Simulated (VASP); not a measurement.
All values below come from modified Becke-Johnson potential (mBJ), VASP's PBE PAW potentials (set 64) (plane waves; VASP).

VASP input:

**POSCAR**
```
Cd2Hg6Te8
1
    0.0002986603     6.6412352460     6.6418321184
    6.6421307786    -0.0000000000     6.6421307786
    6.6418321184     6.6412352460     0.0002986603
Hg Te Cd
6 8 2
Direct
  0.0000193546   0.9999806454   0.0000193546
  0.0000464848   0.9999916872   0.4999701408
  0.0000193546   0.4999806454   0.0000193546
  0.0000464848   0.4999916872   0.4999701408
  0.4999701408   0.9999916872   0.0000464848
  0.4999701408   0.4999916872   0.0000464848
  0.1249415319   0.1250584681   0.1249415319
  0.1255264196   0.1248065947   0.6248603910
  0.1249415319   0.6250584681   0.1249415319
  0.1255264196   0.6248065947   0.6248603910
  0.6248603910   0.1248065947   0.1255264196
  0.6245563083   0.1254436917   0.6245563083
  0.6248603910   0.6248065947   0.1255264196
  0.6245563083   0.6254436917   0.6245563083
  0.5000793689   0.9999206311   0.5000793689
  0.5000793689   0.4999206311   0.5000793689
```

### INCAR
```
PREC  =  Accurate
LASPH  =  T   ! aspherical one-centre terms
LREAL  =  Auto   ! projection in real space or not
SYSTEM  =  Cd2Hg6Te8
ALGO  =  Normal
ISIF  =  0
METAGGA  =  MBJ
LWAVE  =  F
ENCUT  =  400   ! plane-wave cut-off (eV)
ISMEAR  =  0   ! Gaussian
EDIFF  =  1E-6
LMIXTAU  =  T
LMAXMIX  =  6
LCHARG  =  F
SIGMA  =  0.05
NELM  =  200
```

File KPOINTS:
```
Automatic mesh
0
Gamma
2 2 2
0 0 0
```

POTCAR, in this order: Hg Te Cd (PBE.64 set). Program: vasp_std. Read from the step before: WAVECAR.

The resulting files:

**OUTCAR**
```
 ion  position               nearest neighbor table
   1  0.000  1.000  0.000-   9 2.88   7 2.88   8 2.88  11 2.88
   2  0.000  1.000  0.500-   7 2.88  10 2.88   8 2.88  12 2.88
   3  0.000  0.500  0.000-   7 2.88   9 2.88  10 2.88  13 2.88
   4  0.000  0.500  0.500-   9 2.88   8 2.88  10 2.88  14 2.88
   5  0.500  1.000  0.000-   7 2.88  13 2.88  11 2.88  12 2.88
   6  0.500  0.500  0.000-   9 2.88  11 2.88  13 2.88  14 2.88
   7  0.125  0.125  0.125-   3 2.88   1 2.88   2 2.88   5 2.88
   8  0.126  0.125  0.625-  15 2.87   1 2.88   4 2.88   2 2.88
   9  0.125  0.625  0.125-   1 2.88   3 2.88   4 2.88   6 2.88
  10  0.126  0.625  0.625-  16 2.87   3 2.88   2 2.88   4 2.88
  11  0.625  0.125  0.126-  15 2.87   1 2.88   6 2.88   5 2.88
  12  0.625  0.125  0.625-  16 2.87  15 2.87   2 2.88   5 2.88
  13  0.625  0.625  0.126-  16 2.87   3 2.88   5 2.88   6 2.88
  14  0.625  0.625  0.625-  15 2.87  16 2.87   4 2.88   6 2.88
  15  0.500  1.000  0.500-  14 2.87  12 2.87  11 2.87   8 2.87
  16  0.500  0.500  0.500-  12 2.87  14 2.87  13 2.87  10 2.87
  LATTYP: Found a body centered orthorhombic cell.
 ALAT       =     9.3925466914
 B/A-ratio  =     1.0000899371
 C/A-ratio  =     1.4141500626
 Subroutine PRICEL returns following result:
  LATTYP: Found a base centered orthorhombic cell.
 ALAT       =     9.3925466914
 B/A-ratio  =     1.4141500626
 C/A-ratio  =     0.5000449686
 Subroutine GETGRP returns: Found  4 space group operations
The static configuration has the point symmetry C_2v.
The dynamic configuration has the point symmetry C_2v.
 Subroutine INISYM returns: Found  4 space group operations
 Subroutine IBZKPT returns following result:
 Found      5 irreducible k-points:

 Following reciprocal coordinates:
            Coordinates               Weight
  0.000000  0.000000  0.000000      1.000000
  0.500000  0.000000 -0.000000      2.000000
  0.000000  0.500000  0.000000      2.000000
  0.500000  0.500000  0.000000      2.000000
  0.500000  0.000000  0.500000      1.000000
   k-points           NKPTS =      5   k-points in BZ     NKDIM =      5   number of bands    NBANDS=     86
   number of dos      NEDOS =    301   number of ions     NIONS =     16
   total plane-waves  NPLWV = 262144
   dimension x,y,z NGX =    64 NGY =   64 NGZ =   64
   dimension x,y,z NGXF=   128 NGYF=  128 NGZF=  128
   ions per type =               6   8   2
   PREC   = accura    normal or accurate (medium, high low for compatibility)
   ISTART =      1    job   : 0-new  1-cont  2-samecut
   ICHARG =      0    charge: 1-file 2-atom 10-const
   ISPIN  =      1    spin polarized calculation?
   LNONCOLLINEAR =      F non collinear calculations
   LSORBIT =      F    spin-orbit coupling
   INIWAV =      1    electr: 0-lowe 1-rand  2-diag
   ENCUT  =  400.0 eV  29.40 Ry    5.42 a.u.  15.32 15.32 15.32*2*pi/ulx,y,z
   NELM   =    200;   NELMIN=  2; NELMDL=  0     # of ELM steps
   EDIFF  = 0.1E-05   stopping-criterion for ELM
   LREAL  =      T    real-space projection
   NLSPLINE    = F    spline interpolate recip. space projectors
   LMAXMIX     =    6 max onsite mixed and CHGCAR
   VOSKOWN=      0    Vosko Wilk Nusair interpolation
   EDIFFG = 0.1E-04   stopping-criterion for IOM
   NSW    =      0    number of steps for IOM
   NBLOCK =      1;   KBLOCK =      1    inner block; outer block
   IBRION =     -1    ionic relax: 0-MD 1-quasi-New 2-CG
   NFREE  =      0    steps in history (QN), initial steepest desc. (CG)
   ISIF   =      0    stress and relaxation
   ISYM   =      2    0-nonsym 1-usesym 2-fastsym
   TEIN   =    0.0    initial temperature
   TEBEG  =    0.0;   TEEND  =   0.0 temperature during run
   SMASS  =  -3.00    Nose mass-parameter (am)
   PSTRESS=    0.0 pullay stress
   NELECT =     144.0000    total number of electrons
   EFERMI =   0.00;   METHOD = LEGACY
   ISMEAR =     0;   SIGMA  =   0.05  broadening in eV -4-tet -1-fermi 0-gaus
   IALGO  =     38    algorithm
...
```

### OSZICAR
```
       N       E                     dE             d eps       ncg     rms          rms(c)
DAV:   1     0.952125750448E+04    0.95213E+04   -0.82575E+00   868   0.144E+01    0.968E+00
DAV:   2     0.952121924041E+04   -0.38264E-01   -0.75497E+00   860   0.862E+00    0.101E+01
DAV:   3     0.952194507894E+04    0.72584E+00   -0.37125E-01   904   0.201E+00    0.849E+00
DAV:   4     0.952442263882E+04    0.24776E+01   -0.19617E+00   860   0.463E+00    0.245E+00
DAV:   5     0.952450119276E+04    0.78554E-01   -0.22558E+00   860   0.428E+00    0.270E+00
DAV:   6     0.952527853590E+04    0.77734E+00   -0.13775E-01   860   0.116E+00    0.805E-01
DAV:   7     0.952545495098E+04    0.17642E+00   -0.14806E-01   860   0.107E+00    0.108E+00
DAV:   8     0.952601048181E+04    0.55553E+00   -0.15669E-02   872   0.479E-01    0.348E-01
DAV:   9     0.952614225324E+04    0.13177E+00   -0.15832E-02   878   0.451E-01    0.452E-01
DAV:  10     0.952619169678E+04    0.49444E-01   -0.31576E-03   914   0.155E-01    0.382E-01
DAV:  11     0.952623012899E+04    0.38432E-01   -0.18142E-04   934   0.442E-02    0.284E-01
DAV:  12     0.952632829677E+04    0.98168E-01   -0.21035E-03   884   0.146E-01    0.164E-01
DAV:  13     0.952633165433E+04    0.33576E-02   -0.88806E-04   896   0.107E-01    0.960E-02
DAV:  14     0.952635480311E+04    0.23149E-01   -0.49456E-05   924   0.243E-02    0.721E-02
DAV:  15     0.952634562152E+04   -0.91816E-02   -0.14748E-04   898   0.499E-02    0.748E-02
DAV:  16     0.952636009347E+04    0.14472E-01   -0.64760E-05   884   0.308E-02    0.243E-02
DAV:  17     0.952636866534E+04    0.85719E-02   -0.10933E-05   920   0.131E-02    0.163E-02
DAV:  18     0.952637122692E+04    0.25616E-02   -0.43652E-06   716   0.698E-03    0.296E-02
DAV:  19     0.952636559092E+04   -0.56360E-02   -0.29916E-06   604   0.882E-03    0.107E-02
DAV:  20     0.952636290516E+04   -0.26858E-02   -0.14104E-06   524   0.397E-03    0.345E-03
DAV:  21     0.952636257382E+04   -0.33134E-03   -0.54884E-07   472   0.244E-03    0.318E-03
DAV:  22     0.952636255997E+04   -0.13852E-04   -0.43497E-07   474   0.237E-03    0.138E-03
DAV:  23     0.952636273921E+04    0.17925E-03   -0.82871E-08   466   0.106E-03    0.749E-04
DAV:  24     0.952636262503E+04   -0.11418E-03   -0.13079E-08   466   0.390E-04    0.716E-04
DAV:  25     0.952636244035E+04   -0.18469E-03   -0.13048E-08   466   0.370E-04    0.103E-03
DAV:  26     0.952636268609E+04    0.24574E-03   -0.69845E-09   460   0.363E-04    0.420E-04
DAV:  27     0.952636270299E+04    0.16900E-04   -0.12936E-09   466   0.135E-04    0.458E-04
DAV:  28     0.952636274487E+04    0.41883E-04   -0.11609E-10   460   0.530E-05    0.355E-04
DAV:  29     0.952636278681E+04    0.41940E-04   -0.62869E-11   466   0.374E-05    0.270E-04
DAV:  30     0.952636284956E+04    0.62745E-04   -0.19618E-10   466   0.600E-05    0.113E-04
DAV:  31     0.952636288606E+04    0.36498E-04   -0.68078E-11   466   0.353E-05    0.340E-05
DAV:  32     0.952636288755E+04    0.14991E-05    0.51785E-13   466   0.196E-05    0.424E-05
DAV:  33     0.952636289042E+04    0.28685E-05    0.14153E-11   466   0.839E-06    0.344E-05
DAV:  34     0.952636289495E+04    0.45248E-05   -0.68218E-11   466   0.507E-06    0.219E-05
DAV:  35     0.952636290011E+04    0.51647E-05   -0.42144E-11   466   0.601E-06    0.868E-06
DAV:  36     0.952636290087E+04    0.75609E-06    0.42279E-11   466   0.286E-06
   1 F= 0.95263629E+04 E0= 0.95263629E+04  d E =-.475836E-04
```

**OUTCAR**
```
------------------------ aborting loop because EDIFF is reached ----------------------------------------
  volume of cell :      585.94
      direct lattice vectors                 reciprocal lattice vectors
     0.000298660  6.641235246  6.641832118    -0.075283819  0.075287199  0.075283819
     6.642130779  0.000000000  6.642130779     0.075277048 -0.075287199  0.075277048
     6.641832118  6.641235246  0.000298660     0.075283819  0.075287199 -0.075283819
  FREE ENERGIE OF THE ION-ELECTRON SYSTEM (eV)
  ---------------------------------------------------
  free  energy   TOTEN  =      9526.3629008685 eV

  energy  without entropy=     9526.3629484521  energy(sigma->0) =     9526.36292466

     CMBJ =    1.0000

     CMBJA=   -0.0120

     CMBJB=    1.0230

     CMBJE=    0.5000

    CMBJ =    1.2592
```
(Selected blocks of OUTCAR.)

File OUTCAR:
```
 val. band max:        2.3717124239   @ k =   0.0000   0.0000   0.0000

 cond. band min:       2.6020694760   @ k =   0.0000   0.0000   0.0000


 Fermi energy:         2.4898688569

 k-point     1 :       0.0000    0.0000    0.0000
  band No.  band energies     occupation
      1      -8.6634      2.00000
      2      -8.2834      2.00000
      3      -8.2811      2.00000
      4      -8.2489      2.00000
      5      -8.2437      2.00000
      6      -8.1364      2.00000
      7      -8.1364      2.00000
      8      -8.1361      2.00000
      9      -6.0492      2.00000
     10      -5.9601      2.00000
     11      -5.9218      2.00000
     12      -5.9189      2.00000
     13      -5.9166      2.00000
     14      -5.9083      2.00000
     15      -5.8882      2.00000
     16      -5.8846      2.00000
     17      -5.8634      2.00000
     18      -5.7537      2.00000
     19      -4.4237      2.00000
     20      -4.4074      2.00000
     21      -4.4000      2.00000
     22      -4.3369      2.00000
     23      -4.3276      2.00000
     24      -4.3019      2.00000
     25      -4.2860      2.00000
     26      -4.2687      2.00000
     27      -4.2513      2.00000
     28      -4.2403      2.00000
     29      -4.1828      2.00000
     30      -4.1635      2.00000
     31      -4.1576      2.00000
     32      -4.1200      2.00000
     33      -4.0215      2.00000
     34      -4.0152      2.00000
     35      -4.0057      2.00000
     36      -3.9996      2.00000
     37      -3.9983      2.00000
     38      -3.9974      2.00000
     39      -3.9740      2.00000
     40      -3.9591      2.00000
     41      -3.9579      2.00000
     42      -3.9453      2.00000
     43      -3.9057      2.00000
     44      -3.8942      2.00000
     45      -3.8009      2.00000
     46      -3.7424      2.00000
     47      -3.6718      2.00000
     48      -3.6601      2.00000
     49      -2.2348      2.00000
     50      -2.2028      2.00000
     51      -2.1869      2.00000
...
```

mBJ is a potential without an energy functional, so only the levels count. Unless said otherwise, spin-orbit coupling is left out, though it shifts the bands of the heavy elements here.

The cell's shape comes from a PBE relaxation.
